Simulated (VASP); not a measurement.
# IrS (P-6m2) in VASP: further runs

One crystal, IrS, is run at these levels: PBE0(alpha); tasks: single point.

Program: VASP 6.6.1. These are calculated values, not measurements. Logs are shortened: lines on timing, memory, paths and dates and some standing lists are left out, and cuts for length are marked.

## (1) The structure

Symmetry: P-6m2, No. 187, hexagonal system. The conventional cell has a = 3.490 Å, b = 3.490 Å, c = 4.346 Å, α = 90.00°, β = 90.00°, γ = 120.00°. Ir (site symmetry -6m2) has 6 S at 2.96 Å as nearest neighbours. S (site symmetry -6m2) has 6 Ir at 2.96 Å as nearest neighbours.

The cell was built by a generator and needn't be a form met in nature.

## (2) Single point, PBE0(alpha)

Input file POSCAR:

```
IrS
1.0
    3.4896986500      0.0000000000      0.0000000000
   -1.7448493200      3.0221676800      0.0000000000
    0.0000000000      0.0000000000      4.3456873700
Ir S
1 1
Direct
    0.0000000000      0.0000000000      0.5000000000
    0.6666666700      0.3333333300      0.0000000000
```

Input file INCAR.step1:

```
ALGO     = Normal         # electronic algorithm
EDIFF    = 1E-5           # SCF threshold, eV
ENCUT    = 520            # plane-wave cutoff, eV
GGA      = PE             # functional
ISIF     = 2              # what is computed and relaxed
ISMEAR   = -1             # smearing method
LASPH    = True           # aspherical terms in the spheres
LCHARG   = False          # write CHGCAR
LREAL    = False          # projectors in reciprocal space
LWAVE    = True           # write WAVECAR
NELM     = 60             # most SCF steps
PREC     = Accurate       # precision mode
SIGMA    = 0.05           # smearing width, eV
```

Input file INCAR.step2:

```
AEXX     = 0.05           # exact-exchange fraction
ALGO     = Normal         # electronic algorithm
EDIFF    = 1E-6           # SCF threshold, eV
ENCUT    = 520            # plane-wave cutoff, eV
GGA      = PE             # functional
HFRCUT   = -1           
ISIF     = 2              # what is computed and relaxed
ISMEAR   = -1             # smearing method
ISTART   = 1            
LASPH    = True           # aspherical terms in the spheres
LCHARG   = False          # write CHGCAR
LHFCALC  = True           # exact exchange
LREAL    = False          # projectors in reciprocal space
LWAVE    = False          # write WAVECAR
NELM     = 60             # most SCF steps
PREC     = Accurate       # precision mode
PRECFOCK = Fast         
SIGMA    = 0.05           # smearing width, eV
```

Input file KPOINTS:

```
k-points
0
Gamma
  5 5 3
```

Potentials or basis: VASP PAW PBE potentials, release 64 (Ir, S).

The run is started by

```
$ cat potpaw_PBE.64/Ir/POTCAR potpaw_PBE.64/S/POTCAR > POTCAR
$ cp INCAR.step1 INCAR
$ mpirun -np 1 vasp_std > vasp.out
$ cp INCAR.step2 INCAR
$ mpirun -np 1 vasp_std > vasp.out
```

OUTCAR:

```text
AEXX = 0.05
   EDIFF = 1E-6
   ENCUT = 520
   GGA = PE
   ISIF = 2
   ISMEAR = -1
   ISTART = 1
   LASPH = True
   LHFCALC = True
   LREAL = False
   NELM = 60
   PREC = Accurate
   PRECFOCK = Fast

 ion  position               nearest neighbor table
   1  0.000  0.000  0.500-   2 2.96   2 2.96   2 2.96   2 2.96   2 2.96   2 2.96
   2  0.667  0.333  0.000-   1 2.96   1 2.96   1 2.96   1 2.96   1 2.96   1 2.96

  LATTYP: Found a hexagonal cell.
 ALAT       =     3.4896986500
 C/A-ratio  =     1.2452901542

  Lattice vectors:

 A1 = (   3.4896986500,   0.0000000000,   0.0000000000)
 A2 = (  -1.7448493200,   3.0221676800,   0.0000000000)
 A3 = (   0.0000000000,   0.0000000000,   4.3456873700)

Analysis of symmetry for initial positions (statically):
=====================================================================
 Subroutine PRICEL returns:
 Original cell was already a primitive cell.

 Routine SETGRP: Setting up the symmetry group for a
 hexagonal supercell.

 Subroutine GETGRP returns: Found 12 space group operations
 (whereof 12 operations were pure point group operations)
 out of a pool of 24 trial point group operations.

The static configuration has the point symmetry D_3h.

Analysis of symmetry for dynamics (positions and initial velocities):
=====================================================================
 Subroutine PRICEL returns:
 Original cell was already a primitive cell.

 Routine SETGRP: Setting up the symmetry group for a
 hexagonal supercell.

 Subroutine GETGRP returns: Found 12 space group operations
 (whereof 12 operations were pure point group operations)
 out of a pool of 24 trial point group operations.

The dynamic configuration has the point symmetry D_3h.

 Subroutine INISYM returns: Found 12 space group operations
 (whereof 12 operations are pure point group operations),
 and found     1 'primitive' translations

----------------------------------------------------------------------------------------

                                     Primitive cell

  volume of cell :      45.8316

  direct lattice vectors                    reciprocal lattice vectors
     3.489698650  0.000000000  0.000000000     0.286557695  0.165444162  0.000000000
    -1.744849320  3.022167680  0.000000000     0.000000000  0.330888325  0.000000000
     0.000000000  0.000000000  4.345687370     0.000000000  0.000000000  0.230113194

  length of vectors
     3.489698650  3.489698645  4.345687370     0.330888324  0.330888325  0.230113194

  position of ions in fractional coordinates (direct lattice)
     0.000000000  0.000000000  0.500000000
     0.666666670  0.333333330  0.000000000

  ion indices of the primitive-cell ions
   primitive index   ion index
                 1           1
                 2           2

----------------------------------------------------------------------------------------

 KPOINTS: k-points

Automatic generation of k-mesh.
 Grid dimensions read from file:
 generate k-points for:    5    5    3

 Generating k-lattice:

  Cartesian coordinates                     Fractional coordinates (reciprocal lattice)
     0.057311539  0.033088832  0.000000000     0.200000000  0.000000000  0.000000000
     0.000000000  0.066177665  0.000000000     0.000000000  0.200000000  0.000000000
     0.000000000  0.000000000  0.076704398     0.000000000  0.000000000  0.333333333

  Length of vectors
     0.066177665  0.066177665  0.076704398

  Shift w.r.t. Gamma in fractional coordinates (k-lattice)
     0.000000000  0.000000000  0.000000000

 Subroutine IBZKPT returns following result:
 ===========================================

 Found     10 irreducible k-points:

 Following reciprocal coordinates:
            Coordinates               Weight
  0.000000  0.000000  0.000000      1.000000
  0.200000  0.000000  0.000000      6.000000
  0.400000  0.000000  0.000000      6.000000
  0.200000  0.200000  0.000000      6.000000
  0.400000  0.200000  0.000000      6.000000
  0.000000  0.000000  0.333333      2.000000
  0.200000  0.000000  0.333333     12.000000
  0.400000  0.000000  0.333333     12.000000
  0.200000  0.200000  0.333333     12.000000
  0.400000  0.200000  0.333333     12.000000
   k-points           NKPTS =     10   k-points in BZ     NKDIM =     75   number of bands    NBANDS=     11
   number of dos      NEDOS =    301   number of ions     NIONS =      2
   total plane-waves  NPLWV =  25088
   dimension x,y,z NGX =    28 NGY =   28 NGZ =   32
   dimension x,y,z NGXF=    56 NGYF=   56 NGZF=   64
   ions per type =               1   1
   NGX,Y,Z   is equivalent  to a cutoff of  13.34, 13.34, 12.24 a.u.
   NGXF,Y,Z  is equivalent  to a cutoff of  26.68, 26.68, 24.48 a.u.
 SYSTEM =  unknown system
   PREC   = accura    normal or accurate (medium, high low for compatibility)
   ISTART =      1    job   : 0-new  1-cont  2-samecut
   ICHARG =      0    charge: 1-file 2-atom 10-const
   ISPIN  =      1    spin polarized calculation?
   LNONCOLLINEAR =      F non collinear calculations
   LSORBIT =      F    spin-orbit coupling
   LASPH  =      T    aspherical Exc in radial PAW
   ENCUT  =  520.0 eV  38.22 Ry    6.18 a.u.   6.49  6.49  8.08*2*pi/ulx,y,z
   NELM   =     60;   NELMIN=  2; NELMDL=  0     # of ELM steps
   EDIFF  = 0.1E-05   stopping-criterion for ELM
   LREAL  =      F    real-space projection
   EDIFFG = 0.1E-04   stopping-criterion for IOM
   NSW    =      0    number of steps for IOM
   IBRION =     -1    ionic relax: 0-MD 1-quasi-New 2-CG
   NFREE  =      0    steps in history (QN), initial steepest desc. (CG)
   ISIF   =      2    stress and relaxation
   ISYM   =      3    0-nonsym 1-usesym 2-fastsym
   POTIM  = 0.5000    time-step for ionic-motion
   TEBEG  =    0.0;   TEEND  =   0.0 temperature during run
   PSTRESS=    0.0 pullay stress
   NELECT =      15.0000    total number of electrons
   NUPDOWN=      -1.0000    fix difference up-down
   EMIN   =  10.00;   EMAX   =-10.00  energy-range for DOS
   EFERMI =   0.00;   METHOD = LEGACY
   ISMEAR =    -1;   SIGMA  =   0.05  broadening in eV -4-tet -1-fermi 0-gaus
   EFERMI_NEDOS =   21; number of points for ismear=-14 and -15
   IALGO  =     38    algorithm
   IMIX   =      1    mixing-type and parameters
     AMIX     =   0.40;   BMIX     =  1.00
     AMIX_MAG =   1.60;   BMIX_MAG =  1.00
  volume/ion in A,a.u.               =      22.92       154.64
  Fermi-wavevector in a.u.,A,eV,Ry     =   1.128194  2.131977 17.317776  1.272821
  Thomas-Fermi vector in A             =   2.264883
   LORBIT       =      0    0 simple, 1 ext, 2 COOP (PROOUT), +10 PAW based schemes
   GGA     = PE    functional components
   LHFCALC =     T    Hartree Fock is set to
   PRECFOCK=fast      Normal, Fast or Accurate (Low or Medium for compatibility)
   ENCUT4O =  -1.0   cutoff for four orbital integrals eV
   NKREDX  =     1    reduce k-point grid by
   NKREDY  =     1    reduce k-point grid by
   NKREDZ  =     1    reduce k-point grid by
   AEXX    =    0.0500 exact exchange contribution
   HFSCREEN=    0.0000 screening length (either q_TF or 0.3 A-1)
   HFSCREENC=   0.0000 screening length for correlation (either q_TF or 0.3 A-1)
   ENCUTFOCK=  -1.0 apply spherical cutoff to Coloumb kernel
   IVDW    =     0    specifies the selected vdW correction
   LEPSILON=     F    determine dielectric tensor
   LRPA    =     F    only Hartree local field effects (RPA)
 non-spin polarized calculation
  energy-cutoff  :      520.00
  volume of cell :       45.83
 maximum number of plane-waves:      1265
 NGX is ok and might be reduce to    28
  NGX = 16; NGY = 16; NGZ = 20

 number of electron      14.9999997 magnetization

 Free energy of the ion-electron system (eV)
  ---------------------------------------------------
  ext. energy  EPLUGINS =         0.00000000
  ---------------------------------------------------
  free energy    TOTEN  =       -10.15029160 eV

  energy without entropy =      -10.12967020  energy(sigma->0) =      -10.13998090

 E-fermi :   3.5258     XC(G=0):  -9.8675

 val. band max:        3.4973037027   @ k =   0.4000   0.0000   0.3333
 cond. band min:       3.5607417690   @ k =   0.0000   0.0000   0.0000
 fundamental gap:      0.0634380663
 Fermi energy:         3.5257819611

 k-point     1 :       0.0000    0.0000    0.0000
  band No.  band energies     occupation
      1     -10.0401      2.00000
      2       0.3597      2.00000
      3       0.3609      2.00000
      4       1.5156      2.00000
      5       1.5156      2.00000
      6       2.7349      2.00000
      7       2.7349      2.00000
      8       3.5607      0.66398
      9       4.0805      0.00003
     10       4.0805      0.00003
     11      11.7977      0.00000

 k-point     2 :       0.2000    0.0000    0.0000
  band No.  band energies     occupation
      1      -9.7101      2.00000
      2       0.0669      2.00000
      3       0.3391      2.00000
      4       0.9987      2.00000
      5       1.7977      2.00000
      6       2.5359      2.00000
      7       2.6425      2.00000
      8       3.3952      1.86316
      9       3.8153      0.00609
     10       5.0531      0.00000
     11      11.9486      0.00000

 k-point     3 :       0.4000    0.0000    0.0000
  band No.  band energies     occupation
      1      -9.0683      2.00000
      2      -1.3794      2.00000
      3      -0.2515      2.00000
      4       1.2011      2.00000
      5       2.1167      2.00000
      6       2.4839      2.00000
      7       3.3626      1.92636
      8       3.6489      0.15718
      9       4.4083      0.00000
     10       5.8946      0.00000
     11       9.3017      0.00000
[... 71 lines left out ...]
 k-point     9 :       0.2000    0.2000    0.3333
  band No.  band energies     occupation
      1      -9.1112      2.00000
      2      -0.9606      2.00000
      3      -0.1956      2.00000
      4       0.8357      2.00000
      5       1.7562      2.00000
      6       2.6003      2.00000
      7       2.7284      2.00000
      8       3.3450      1.94761
      9       4.3137      0.00000
     10       6.6075      0.00000
     11      10.4132      0.00000

 k-point    10 :       0.4000    0.2000    0.3333
  band No.  band energies     occupation
      1      -8.8224      2.00000
      2      -0.9422      2.00000
      3      -0.2868      2.00000
      4       0.2836      2.00000
      5       1.8835      2.00000
      6       2.7430      2.00000
      7       3.0426      1.99987
      8       3.9217      0.00073
      9       4.3370      0.00000
     10       5.8758      0.00000
     11       8.8737      0.00000

------------------------ aborting loop because EDIFF is reached ----------------------------------------

  FORCE on cell =-STRESS in cart. coord.  units (eV):
  Direction    XX          YY          ZZ          XY          YZ          ZX
  --------------------------------------------------------------------------------------
  -------------------------------------------------------------------------------------
  Total       -6.9684092     -6.9684092    -10.6256749     -0.0000000     -0.0000000      0.0000000
  in kB     -243.6011132   -243.6011128   -371.4515227     -0.0000004     -0.0000000      0.0000000
  external PRESSURE =    -286.2179162 kB  Pullay stress =       0.0000000 kB

 VOLUME and BASIS-vectors are now :
 -----------------------------------------------------------------------------
  energy-cutoff  :      520.00
  volume of cell :       45.83
      direct lattice vectors                 reciprocal lattice vectors
     3.489698650  0.000000000  0.000000000     0.286557695  0.165444162  0.000000000
    -1.744849320  3.022167680  0.000000000     0.000000000  0.330888325  0.000000000
     0.000000000  0.000000000  4.345687370     0.000000000  0.000000000  0.230113194

 POSITION                                       TOTAL-FORCE (eV/Angst)
 -----------------------------------------------------------------------------------
      0.00000      0.00000      2.17284        -0.000000      0.000000      0.000000
      1.74485      1.00739      0.00000         0.000000      0.000000      0.000000
 -----------------------------------------------------------------------------------
    total drift:                               -0.000007     -0.000004     -0.000000

  FREE ENERGIE OF THE ION-ELECTRON SYSTEM (eV)
  ---------------------------------------------------
  free  energy   TOTEN  =       -10.1502915974 eV

  energy  without entropy=      -10.1296701972  energy(sigma->0) =      -10.13998090
```

It took 3.4 min on 1 thread of Intel Xeon 6975P-C (Granite Rapids), shared host; peak memory 0.18 GiB.

Results:

* Free energy: -10.1503 eV
* Pressure: -28.6 GPa
* Band gap on the k mesh: none (metal or under the smearing width)

Stress tensor (GPa, compression positive):
```
-24.36   0.00   0.00
  0.00 -24.36   0.00
  0.00   0.00 -37.15
```

Levels at points of the mesh, in eV from the Fermi level:
```tsv
k point	band 4	band 5	band 6	band 7	band 8	band 9	band 10	band 11
(0.00, 0.00, 0.00)	-2.01	-2.01	-0.79	-0.79	0.03	0.55	0.55	8.27
```

Caveat: the k mesh is coarse (spacing up to 0.48 Å⁻¹), so the values aren't converged, least of all with exact exchange; the pressure on the cell as given is tens of GPa; the PAW data sets were made with another functional, which shifts forces and pressure a little.

[end of part 1 of 2]
